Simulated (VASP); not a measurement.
# Li (Im-3m) in VASP: a series of runs

Runs on Li. Level: r2SCAN. Tasks: single point.

Program: VASP 6.6.1. These are calculated values, not measurements. Logs are shortened: lines on timing, memory, paths and dates and some standing lists are left out, and cuts for length are marked.

### Step 1. The cell of the first run

Symmetry: Im-3m, No. 229, cubic system. The conventional cell has a = 3.441 Å, b = 3.441 Å, c = 3.441 Å, α = 90.00°, β = 90.00°, γ = 90.00°. Li (site symmetry m-3m) has 14 Li at 2.98 to 3.44 Å within 3.9 Å.

### Step 2. Single point, r2SCAN

Input file POSCAR:

```
Li
1.0
   -1.7203661194      1.7203661194      1.7203661194
    1.7203661194     -1.7203661194      1.7203661194
    1.7203661194      1.7203661194     -1.7203661194
Li
1
Direct
    0.0000000000      0.0000000000      0.0000000000
```

Input file INCAR.step1:

```
SYSTEM = Li
ALGO = Normal
EDIFF = 1E-4
ENCUT = 520
GGA = PE
ISMEAR = 0
LASPH = .TRUE.
LCHARG = .FALSE.
LREAL = .FALSE.
LWAVE = .TRUE.
NBANDS = 8
NELM = 80
PREC = Accurate
SIGMA = 0.05
```

Input file INCAR.step2:

```
SYSTEM = Li
ALGO = Normal
EDIFF = 1E-7
ENCUT = 520
ISIF = 2
ISMEAR = 0
ISTART = 1
LASPH = .TRUE.
LCHARG = .FALSE.
LMIXTAU = .TRUE.
LREAL = .FALSE.
LWAVE = .FALSE.
METAGGA = R2SCAN
NBANDS = 8
NELM = 80
PREC = Accurate
SIGMA = 0.05
```

Input file KPOINTS:

```
k-points
0
G
  18 18 18
  0 0 0
```

Potentials or basis: VASP PAW PBE potentials, release 64 (Li_sv).

Launch:

```sh
> cat potpaw_PBE.64/Li_sv/POTCAR > POTCAR
> cp INCAR.step1 INCAR
> mpirun -np 1 vasp_std > vasp.out
> cp INCAR.step2 INCAR
> mpirun -np 1 vasp_std > vasp.out
```

OUTCAR:

```text
SYSTEM = Li
   EDIFF = 1E-7
   ENCUT = 520
   ISIF = 2
   ISMEAR = 0
   ISTART = 1
   LASPH = .TRUE.
   LREAL = .FALSE.
   METAGGA = R2SCAN
   NELM = 80
   PREC = Accurate

 ion  position               nearest neighbor table
   1  0.000  0.000  0.000-

  LATTYP: Found a body centered cubic cell.
 ALAT       =     3.4407322388

  Lattice vectors:

 A1 = (  -1.7203661194,   1.7203661194,   1.7203661194)
 A2 = (   1.7203661194,  -1.7203661194,   1.7203661194)
 A3 = (   1.7203661194,   1.7203661194,  -1.7203661194)

Analysis of symmetry for initial positions (statically):
=====================================================================
 Subroutine PRICEL returns:
 Original cell was already a primitive cell.

 Routine SETGRP: Setting up the symmetry group for a
 body centered cubic supercell.

 Subroutine GETGRP returns: Found 48 space group operations
 (whereof 48 operations were pure point group operations)
 out of a pool of 48 trial point group operations.

The static configuration has the point symmetry O_h .

Analysis of symmetry for dynamics (positions and initial velocities):
=====================================================================
 Subroutine PRICEL returns:
 Original cell was already a primitive cell.

 Routine SETGRP: Setting up the symmetry group for a
 body centered cubic supercell.

 Subroutine GETGRP returns: Found 48 space group operations
 (whereof 48 operations were pure point group operations)
 out of a pool of 48 trial point group operations.

The dynamic configuration has the point symmetry O_h .

 Subroutine INISYM returns: Found 48 space group operations
 (whereof 48 operations are pure point group operations),
 and found     1 'primitive' translations

----------------------------------------------------------------------------------------

                                     Primitive cell

  volume of cell :      20.3668

  direct lattice vectors                    reciprocal lattice vectors
    -1.720366119  1.720366119  1.720366119     0.000000000  0.290635810  0.290635810
     1.720366119 -1.720366119  1.720366119     0.290635810  0.000000000  0.290635810
     1.720366119  1.720366119 -1.720366119     0.290635810  0.290635810  0.000000000

  length of vectors
     2.979761526  2.979761526  2.979761526     0.411021104  0.411021104  0.411021104

  position of ions in fractional coordinates (direct lattice)
     0.000000000  0.000000000  0.000000000

  ion indices of the primitive-cell ions
   primitive index   ion index
                 1           1

----------------------------------------------------------------------------------------

 KPOINTS: k-points

Automatic generation of k-mesh.
 Grid dimensions read from file:
 generate k-points for:   18   18   18

 Generating k-lattice:

  Cartesian coordinates                     Fractional coordinates (reciprocal lattice)
     0.000000000  0.016146434  0.016146434     0.055555556  0.000000000  0.000000000
     0.016146434  0.000000000  0.016146434     0.000000000  0.055555556  0.000000000
     0.016146434  0.016146434  0.000000000     0.000000000  0.000000000  0.055555556

  Length of vectors
     0.022834506  0.022834506  0.022834506

  Shift w.r.t. Gamma in fractional coordinates (k-lattice)
     0.000000000  0.000000000  0.000000000

 Subroutine IBZKPT returns following result:
 ===========================================

 Found    195 irreducible k-points:

 Following reciprocal coordinates:
            Coordinates               Weight
  0.000000  0.000000  0.000000      1.000000
  0.055556  0.000000  0.000000     12.000000
  0.111111  0.000000  0.000000     12.000000
  0.166667  0.000000  0.000000     12.000000
  0.222222  0.000000  0.000000     12.000000
  0.277778  0.000000  0.000000     12.000000
[... 16 lines left out ...]
  0.333333  0.111111  0.000000     48.000000
  0.388889  0.111111  0.000000     48.000000
 [... further k-points ...]
   k-points           NKPTS =    195   k-points in BZ     NKDIM =    195   number of bands    NBANDS=      8
   number of dos      NEDOS =    301   number of ions     NIONS =      1
   total plane-waves  NPLWV =  13824
   dimension x,y,z NGX =    24 NGY =   24 NGZ =   24
   dimension x,y,z NGXF=    48 NGYF=   48 NGZF=   48
   ions per type =               1
   NGX,Y,Z   is equivalent  to a cutoff of  13.39, 13.39, 13.39 a.u.
   NGXF,Y,Z  is equivalent  to a cutoff of  26.78, 26.78, 26.78 a.u.
 SYSTEM =  Li
   PREC   = accura    normal or accurate (medium, high low for compatibility)
   ISTART =      1    job   : 0-new  1-cont  2-samecut
   ICHARG =      0    charge: 1-file 2-atom 10-const
   ISPIN  =      1    spin polarized calculation?
   LNONCOLLINEAR =      F non collinear calculations
   LSORBIT =      F    spin-orbit coupling
   LASPH  =      T    aspherical Exc in radial PAW
   ENCUT  =  520.0 eV  38.22 Ry    6.18 a.u.   5.54  5.54  5.54*2*pi/ulx,y,z
   NELM   =     80;   NELMIN=  2; NELMDL=  0     # of ELM steps
   EDIFF  = 0.1E-06   stopping-criterion for ELM
   LREAL  =      F    real-space projection
   EDIFFG = 0.1E-05   stopping-criterion for IOM
   NSW    =      0    number of steps for IOM
   IBRION =     -1    ionic relax: 0-MD 1-quasi-New 2-CG
   NFREE  =      0    steps in history (QN), initial steepest desc. (CG)
   ISIF   =      2    stress and relaxation
   ISYM   =      2    0-nonsym 1-usesym 2-fastsym
   POTIM  = 0.5000    time-step for ionic-motion
   TEBEG  =    0.0;   TEEND  =   0.0 temperature during run
   PSTRESS=    0.0 pullay stress
   NELECT =       3.0000    total number of electrons
   NUPDOWN=      -1.0000    fix difference up-down
   EMIN   =  10.00;   EMAX   =-10.00  energy-range for DOS
   EFERMI =   0.00;   METHOD = LEGACY
   ISMEAR =     0;   SIGMA  =   0.05  broadening in eV -4-tet -1-fermi 0-gaus
   EFERMI_NEDOS =   21; number of points for ismear=-14 and -15
   IALGO  =     38    algorithm
   IMIX   =      4    mixing-type and parameters
     AMIX     =   0.40;   BMIX     =  1.00
     AMIX_MAG =   1.60;   BMIX_MAG =  1.00
  volume/ion in A,a.u.               =      20.37       137.44
  Fermi-wavevector in a.u.,A,eV,Ry     =   0.864585  1.633829 10.170454  0.747507
  Thomas-Fermi vector in A             =   1.982703
   LORBIT       =      0    0 simple, 1 ext, 2 COOP (PROOUT), +10 PAW based schemes
   METAGGA = R2SCAN    functional components
   LHFCALC =     F    Hartree Fock is set to
   AEXX    =    0.0000 exact exchange contribution
   IVDW    =     0    specifies the selected vdW correction
   LEPSILON=     F    determine dielectric tensor
   LRPA    =     F    only Hartree local field effects (RPA)
 non-spin polarized calculation
 Gauss-broadening in eV      SIGMA  =   0.05
  energy-cutoff  :      520.00
  volume of cell :       20.37
 maximum number of plane-waves:       564
 NGX is ok and might be reduce to    24
   NGX = 11   NGY = 11   NGZ = 11

 number of electron       2.9999999 magnetization

 Free energy of the ion-electron system (eV)
  ---------------------------------------------------
  ext. energy  EPLUGINS =         0.00000000
  ---------------------------------------------------
  free energy    TOTEN  =        -2.38054149 eV

  energy without entropy =       -2.37992412  energy(sigma->0) =       -2.38023281

 E-fermi :   0.6266     XC(G=0):  -7.4349

 val. band max:        0.6011916437   @ k =  -0.4444   0.4444   0.0556
 cond. band min:       0.6524518942   @ k =   0.3333   0.1667   0.0000
 fundamental gap:      0.0512602505
 Fermi energy:         0.6266061388

 k-point     1 :       0.0000    0.0000    0.0000
  band No.  band energies     occupation
      1     -47.4445      2.00000
      2      -3.2535      2.00000
      3      16.8679      0.00000
      4      16.8690      0.00000
      5      16.8690      0.00000
      6      21.1063      0.00000
      7      21.1063      0.00000
      8      21.1064      0.00000

 k-point     2 :       0.0556    0.0000    0.0000
  band No.  band energies     occupation
      1     -47.4439      2.00000
      2      -3.1899      2.00000
      3      16.3547      0.00000
      4      16.4809      0.00000
      5      16.7383      0.00000
      6      20.2264      0.00000
      7      20.2761      0.00000
      8      21.6294      0.00000

 k-point     3 :       0.1111    0.0000    0.0000
  band No.  band energies     occupation
      1     -47.4422      2.00000
      2      -2.9991      2.00000
      3      14.8932      0.00000
      4      15.6630      0.00000
      5      16.3654      0.00000
      6      19.1036      0.00000
      7      19.2693      0.00000
      8      21.2244      0.00000

 k-point     4 :       0.1667    0.0000    0.0000
  band No.  band energies     occupation
      1     -47.4395      2.00000
      2      -2.6809      2.00000
      3      12.9696      0.00000
      4      14.7849      0.00000
      5      15.8274      0.00000
      6      18.0386      0.00000
      7      18.8415      0.00000
      8      21.2228      0.00000

 k-point     5 :       0.2222    0.0000    0.0000
  band No.  band energies     occupation
      1     -47.4362      2.00000
      2      -2.2355      2.00000
      3      10.9857      0.00000
      4      13.9825      0.00000
      5      15.2371      0.00000
      6      17.1256      0.00000
      7      18.6796      0.00000
      8      21.5465      0.00000
[... 177 lines left out ...]
 k-point    22 :       0.2778    0.1111    0.0000
  band No.  band energies     occupation
      1     -47.4285      2.00000
      2      -0.7857      2.00000
      3       7.4282      0.00000
      4      11.2406      0.00000
      5      13.1964      0.00000
      6      18.0065      0.00000
      7      19.1875      0.00000
      8      22.8184      0.00000

 k-point    23 :       0.3333    0.1111    0.0000
  band No.  band energies     occupation
      1     -47.4259      2.00000
      2      -0.0106      2.00000
      3       5.9015      0.00000
      4      10.8665      0.00000
      5      12.8402      0.00000
      6      17.7185      0.00000
      7      19.4237      0.00000
      8      23.5441      0.00000

 k-point    24 :       0.3889    0.1111    0.0000
  band No.  band energies     occupation
      1     -47.4242      2.00000
      2       0.7531      0.00034
      3       4.6829      0.00000
      4      10.6409      0.00000
      5      12.6234      0.00000
      6      17.5336      0.00000
      7      19.6242      0.00000
      8      24.3406      0.00000

 [... further k-points ...]
[... 5 lines left out ...]
  --------------------------------------------------------------------------------------
  -------------------------------------------------------------------------------------
  Total        0.0088894      0.0088894      0.0088894      0.0000000      0.0000000     -0.0000000
  in kB        0.6992921      0.6992921      0.6992921      0.0000000      0.0000000     -0.0000000
  external PRESSURE =       0.6992921 kB  Pullay stress =       0.0000000 kB

 VOLUME and BASIS-vectors are now :
 -----------------------------------------------------------------------------
  energy-cutoff  :      520.00
  volume of cell :       20.37
      direct lattice vectors                 reciprocal lattice vectors
    -1.720366119  1.720366119  1.720366119     0.000000000  0.290635810  0.290635810
     1.720366119 -1.720366119  1.720366119     0.290635810  0.000000000  0.290635810
     1.720366119  1.720366119 -1.720366119     0.290635810  0.290635810  0.000000000

 POSITION                                       TOTAL-FORCE (eV/Angst)
 -----------------------------------------------------------------------------------
      0.00000      0.00000      0.00000         0.000000      0.000000      0.000000
 -----------------------------------------------------------------------------------
    total drift:                               -0.000000      0.000000     -0.000000

  FREE ENERGIE OF THE ION-ELECTRON SYSTEM (eV)
  ---------------------------------------------------
  free  energy   TOTEN  =        -2.3805414947 eV

  energy  without entropy=       -2.3799241198  energy(sigma->0) =       -2.38023281
```

It took 86 s on 1 thread of Intel Xeon Platinum 8175M at 2.50GHz (Skylake/Cascade Lake), shared host; peak memory 0.15 GiB.

Results:

* Free energy: -2.3805 eV
* Band gap on the k mesh: zero (an odd number of electrons leaves a band half filled)

Caveat: the cutoff is under 1.25 times the usual one of these potentials, so pressure, stress and relaxed cells hold a basis-set (Pulay) error; the PAW data sets were made with another functional, which shifts forces and pressure a little.

[end of part 1 of 2]
